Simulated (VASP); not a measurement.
# ZnIr (P-6m2) in VASP: a series of runs, part 2 of 2

VASP 6.6.1.

### 4 Electric field gradients, PBEsol (12.52 Å³/atom)

This run uses another cell than the first one, of 12.52 Å³/atom.

INCAR reads:

```
PREC = Accurate ; ENCUT = 420
EDIFF = 1E-8 ; ISMEAR = -1
SIGMA = 0.05 ; LREAL = F
LASPH = T ; NELM = 120
ALGO = Normal ; ISIF = 2
LWAVE = F ; LCHARG = F
GGA = PS ; LEFG = T
NBANDS = 22 ; GGA_COMPAT = F
```

KPOINTS reads:

```
regular mesh
0
Gamma
  15 15 9
```

POSCAR reads:

```
ZnIr
1.0
    2.6779799871      0.0000000000      0.0000000000
   -1.3389899935      2.3191986996      0.0000000000
    0.0000000000      0.0000000000      4.0302496962
Zn Ir
1 1
Direct
    0.6666666667      0.3333333333      0.5000000000
    0.0000000000      0.0000000000      0.0000000000
```

Potentials or basis: VASP PAW PBE potentials, release 64 (Zn, Ir_sv_GW).

Command:

```
cat potpaw_PBE.64/Zn/POTCAR potpaw_PBE.64/Ir_sv_GW/POTCAR > POTCAR
mpirun -np 1 vasp_std > vasp.out
```

OUTCAR:

```text
PREC = Accurate
   ENCUT = 420
   EDIFF = 1E-8
   ISMEAR = -1
   LREAL = F
   LASPH = T
   NELM = 120
   ISIF = 2
   GGA = PS

 ion  position               nearest neighbor table
   1  0.667  0.333  0.500-   2 2.54   2 2.54   2 2.54   2 2.54   2 2.54   2 2.54
   2  0.000  0.000  0.000-   1 2.54   1 2.54   1 2.54   1 2.54   1 2.54   1 2.54

  LATTYP: Found a hexagonal cell.
 ALAT       =     2.6779799871
 C/A-ratio  =     1.5049588554

  Lattice vectors:

 A1 = (   2.6779799871,   0.0000000000,   0.0000000000)
 A2 = (  -1.3389899935,   2.3191986996,   0.0000000000)
 A3 = (   0.0000000000,   0.0000000000,   4.0302496962)

Analysis of symmetry for initial positions (statically):
=====================================================================
 Subroutine PRICEL returns:
 Original cell was already a primitive cell.

 Routine SETGRP: Setting up the symmetry group for a
 hexagonal supercell.

 Subroutine GETGRP returns: Found 12 space group operations
 (whereof 12 operations were pure point group operations)
 out of a pool of 24 trial point group operations.

The static configuration has the point symmetry D_3h.

Analysis of symmetry for dynamics (positions and initial velocities):
=====================================================================
 Subroutine PRICEL returns:
 Original cell was already a primitive cell.

 Routine SETGRP: Setting up the symmetry group for a
 hexagonal supercell.

 Subroutine GETGRP returns: Found 12 space group operations
 (whereof 12 operations were pure point group operations)
 out of a pool of 24 trial point group operations.

The dynamic configuration has the point symmetry D_3h.

 Subroutine INISYM returns: Found 12 space group operations
 (whereof 12 operations are pure point group operations),
 and found     1 'primitive' translations

----------------------------------------------------------------------------------------

                                     Primitive cell

  volume of cell :      25.0309

  direct lattice vectors                    reciprocal lattice vectors
     2.677979987  0.000000000  0.000000000     0.373415785  0.215591704  0.000000000
    -1.338989994  2.319198700  0.000000000     0.000000000  0.431183408  0.000000000
     0.000000000  0.000000000  4.030249696     0.000000000  0.000000000  0.248123584

  length of vectors
     2.677979987  2.677979987  4.030249696     0.431183408  0.431183408  0.248123584

  position of ions in fractional coordinates (direct lattice)
     0.666666667  0.333333333  0.500000000
     0.000000000  0.000000000  0.000000000

  ion indices of the primitive-cell ions
   primitive index   ion index
                 1           1
                 2           2

----------------------------------------------------------------------------------------

 KPOINTS: regular mesh

Automatic generation of k-mesh.
 Grid dimensions read from file:
 generate k-points for:   15   15    9

 Generating k-lattice:
[... 67 lines left out ...]
   NFREE  =      0    steps in history (QN), initial steepest desc. (CG)
   ISIF   =      2    stress and relaxation
   ISYM   =      2    0-nonsym 1-usesym 2-fastsym
   POTIM  = 0.5000    time-step for ionic-motion
   TEBEG  =    0.0;   TEEND  =   0.0 temperature during run
   PSTRESS=    0.0 pullay stress
   NELECT =      29.0000    total number of electrons
   NUPDOWN=      -1.0000    fix difference up-down
   EMIN   =  10.00;   EMAX   =-10.00  energy-range for DOS
   EFERMI =   0.00;   METHOD = LEGACY
   ISMEAR =    -1;   SIGMA  =   0.05  broadening in eV -4-tet -1-fermi 0-gaus
   EFERMI_NEDOS =   21; number of points for ismear=-14 and -15
   IALGO  =     38    algorithm
   IMIX   =      4    mixing-type and parameters
     AMIX     =   0.40;   BMIX     =  1.00
     AMIX_MAG =   1.60;   BMIX_MAG =  1.00
  volume/ion in A,a.u.               =      12.52        84.46
  Fermi-wavevector in a.u.,A,eV,Ry     =   1.719419  3.249231 40.224292  2.956402
  Thomas-Fermi vector in A             =   2.796049
   LORBIT       =      0    0 simple, 1 ext, 2 COOP (PROOUT), +10 PAW based schemes
   GGA     = PS    functional components
   LHFCALC =     F    Hartree Fock is set to
   AEXX    =    0.0000 exact exchange contribution
   IVDW    =     0    specifies the selected vdW correction
   LEPSILON=     F    determine dielectric tensor
   LRPA    =     F    only Hartree local field effects (RPA)
 non-spin polarized calculation
  energy-cutoff  :      420.00
  volume of cell :       25.03
 maximum number of plane-waves:       503
 NGX is ok and might be reduce to    18
   NGX =  9   NGY =  9   NGZ = 13

 number of electron      28.9999977 magnetization

 Free energy of the ion-electron system (eV)
  ---------------------------------------------------
  ext. energy  EPLUGINS =         0.00000000
  ---------------------------------------------------
  free energy    TOTEN  =       -12.10605998 eV

  energy without entropy =      -12.09497783  energy(sigma->0) =      -12.10051890

 E-fermi :   9.0538     XC(G=0): -14.1666

 val. band max:        9.0530266445   @ k =   0.1333   0.0667   0.3333
 cond. band min:       9.0614097112   @ k =   0.2000   0.0000   0.3333
 fundamental gap:      0.0083830667
 Fermi energy:         9.0538327219

 k-point     1 :       0.0000    0.0000    0.0000
  band No.  band energies     occupation
      1     -83.0714      2.00000
      2     -39.8266      2.00000
      3     -39.7225      2.00000
      4     -39.7225      2.00000
      5      -2.4790      2.00000
      6       0.5207      2.00000
[... 589 lines left out ...]
     21      23.2432      0.00000
     22      25.3232      0.00000

 [... further k-points ...]

------------------------ aborting loop because EDIFF is reached ----------------------------------------

  FORCE on cell =-STRESS in cart. coord.  units (eV):
  Direction    XX          YY          ZZ          XY          YZ          ZX
  --------------------------------------------------------------------------------------
  -------------------------------------------------------------------------------------
  Total        3.9870128      3.9870128      4.0931986      0.0000000      0.0000000      0.0000000
  in kB      255.2001759    255.2001759    261.9969022      0.0000000      0.0000000      0.0000000
  external PRESSURE =     257.4657513 kB  Pullay stress =       0.0000000 kB

 VOLUME and BASIS-vectors are now :
 -----------------------------------------------------------------------------
  energy-cutoff  :      420.00
  volume of cell :       25.03
      direct lattice vectors                 reciprocal lattice vectors
     2.677979987  0.000000000  0.000000000     0.373415785  0.215591704  0.000000000
    -1.338989994  2.319198700  0.000000000     0.000000000  0.431183408  0.000000000
     0.000000000  0.000000000  4.030249696     0.000000000  0.000000000  0.248123584

 POSITION                                       TOTAL-FORCE (eV/Angst)
 -----------------------------------------------------------------------------------
      1.33899      0.77307      2.01512         0.000000      0.000000      0.000000
      0.00000      0.00000      0.00000        -0.000000      0.000000      0.000000
 -----------------------------------------------------------------------------------
    total drift:                                0.000000     -0.000000      0.000000

  FREE ENERGIE OF THE ION-ELECTRON SYSTEM (eV)
  ---------------------------------------------------
  free  energy   TOTEN  =       -12.1060599791 eV

  energy  without entropy=      -12.0949778298  energy(sigma->0) =      -12.10051890

 Electric field gradients (V/A^2)
---------------------------------------------------------------------
 ion       V_xx      V_yy      V_zz      V_xy      V_xz      V_yz
---------------------------------------------------------------------
   1      35.838    35.835   -71.674    -0.003     0.000    -0.000
   2     -74.301   -74.301   148.602    -0.000    -0.000    -0.000
---------------------------------------------------------------------

 Electric field gradients after diagonalization (V/A^2)
 (convention: |V_zz| > |V_xx| > |V_yy|)
----------------------------------------------------------------------
 ion       V_xx      V_yy      V_zz     asymmetry (V_yy - V_xx)/ V_zz
----------------------------------------------------------------------
   1      35.840    35.834   -71.674       0.000
   2     -74.301   -74.301   148.602       0.000
----------------------------------------------------------------------

           NMR quadrupolar parameters

 Cq : quadrupolar parameter    Cq=e*Q*V_zz/h
 eta: asymmetry parameters     (V_yy - V_xx)/ V_zz
 Q  : nuclear electric quadrupole moment in mb (millibarn)
----------------------------------------------------------------------
 ion       Cq(MHz)       eta       Q (mb)
----------------------------------------------------------------------
   1      -0.173       0.000       1.000
   2       0.359       0.000       1.000
----------------------------------------------------------------------
```

OSZICAR:

```text
N       E                     dE             d eps       ncg     rms          rms(c)
DAV:   1     0.202078921676E+03    0.20208E+03   -0.14673E+04  7042   0.168E+03
DAV:   2    -0.382693103664E+01   -0.20591E+03   -0.19539E+03  6426   0.408E+02
DAV:   3    -0.134821322673E+02   -0.96552E+01   -0.94477E+01  6876   0.854E+01
DAV:   4    -0.135650148644E+02   -0.82883E-01   -0.82838E-01  6528   0.789E+00
DAV:   5    -0.135654005839E+02   -0.38572E-03   -0.38571E-03  6912   0.587E-01    0.785E+01
DAV:   6    -0.122328182087E+02    0.13326E+01   -0.44325E+00  7180   0.170E+01    0.426E+01
DAV:   7    -0.122408827668E+02   -0.80646E-02   -0.13027E+00  7480   0.332E+01    0.127E+01
DAV:   8    -0.121079189628E+02    0.13296E+00   -0.56494E-01  7372   0.166E+01    0.244E+00
DAV:   9    -0.121067497438E+02    0.11692E-02   -0.39292E-02  7506   0.235E+00    0.768E-01
DAV:  10    -0.121062938000E+02    0.45594E-03   -0.56112E-03  6540   0.607E-01    0.406E-01
DAV:  11    -0.121060690500E+02    0.22475E-03   -0.10307E-03  6784   0.286E-01    0.975E-02
DAV:  12    -0.121060608241E+02    0.82259E-05   -0.36892E-05  6792   0.542E-02    0.100E-01
DAV:  13    -0.121060601871E+02    0.63703E-06   -0.17833E-06  6828   0.114E-02    0.130E-02
DAV:  14    -0.121060600080E+02    0.17910E-06   -0.12752E-07  7212   0.574E-03    0.689E-03
DAV:  15    -0.121060599829E+02    0.25127E-07   -0.33345E-08  5802   0.238E-03    0.134E-03
DAV:  16    -0.121060599791E+02    0.37480E-08   -0.19632E-09  3306   0.468E-04
   1 F= -.12106060E+02 E0= -.12100519E+02  d E =-.110821E-01
```

stdout:

```text
POSCAR found type information on POSCAR ZnIr
 POSCAR found :  2 types and       2 ions
 scaLAPACK will be used
 -----------------------------------------------------------------------------
|                                                                             |
|                                                                             |
|     You enforced a specific xc type in the INCAR file but a different       |
|     I HOPE YOU KNOW WHAT YOU ARE DOING!                                     |
|                                                                             |
 -----------------------------------------------------------------------------

 LDA part: xc-table for (Slater+PW92), standard interpolation
 POSCAR, INCAR and KPOINTS ok, starting setup
 FFT: planning ... GRIDC
 FFT: planning ... GRID_SOFT
 FFT: planning ... GRID
 WAVECAR not read
 entering main loop
ion   1

ion   2
```

Run time: 42 s. Hardware: 1 thread of AMD EPYC 7R13 (Zen 3), shared host; peak memory 0.14 GiB.

What came out:

- Free energy: -12.1061 eV
- Pressure: 25.7 GPa
- Band gap on the k mesh: zero (an odd number of electrons rules out a gap without spin polarisation)
- Largest electric field gradient by atom: Zn -71.7; Ir +148.6 V/Å²

Electric field gradients, principal values (V/Å²):
```
atom    least   middle  greatest (by size)
1 Zn   35.834   35.840             -71.674
2 Ir  -74.301  -74.301             148.602
```

Caveat: the cell stands under pressure; without QUAD_EFG the Cq values of the log hold for a quadrupole moment of 1 mb, not for the nuclei; the PAW data sets were made with another functional, which shifts forces and pressure a little; spin-orbit coupling is left out, which moves the levels of the heavy elements.

### 5 Summary

```csv
cell,gap on the mesh (eV),pressure (GPa)
"a = 2.775, b = 2.775, c = 4.171 Å, angles 90.0, 90.0, 120.0°, 2 atoms",none,-4.6
"a = 2.342, b = 2.342, c = 3.514 Å, angles 90.0, 90.0, 120.0°, 2 atoms",none,393.6
"a = 2.678, b = 2.678, c = 4.030 Å, angles 90.0, 90.0, 120.0°, 2 atoms",none,25.7
```

Alike in all rows: task electric field gradients; level PBEsol; potentials or basis VASP PAW PBE potentials, release 64 (Zn, Ir_sv_GW); no spin polarisation; k mesh 15 × 15 × 9; cutoff (eV) 420; smearing fermi-dirac 0.05 eV.

Caveats: the PAW data sets were made with another functional, which shifts forces and pressure a little; spin-orbit coupling is left out, which moves the levels of the heavy elements; the cell stands under tension (at least some runs); the stress differs along the axes, from 392 to 397 GPa (at least some runs); the cell stands under pressure (at least some runs).

Absolute energies hang on the potentials; compare differences alone.

The gap in the log of VASP goes by the Fermi energy; the results here count the filled bands.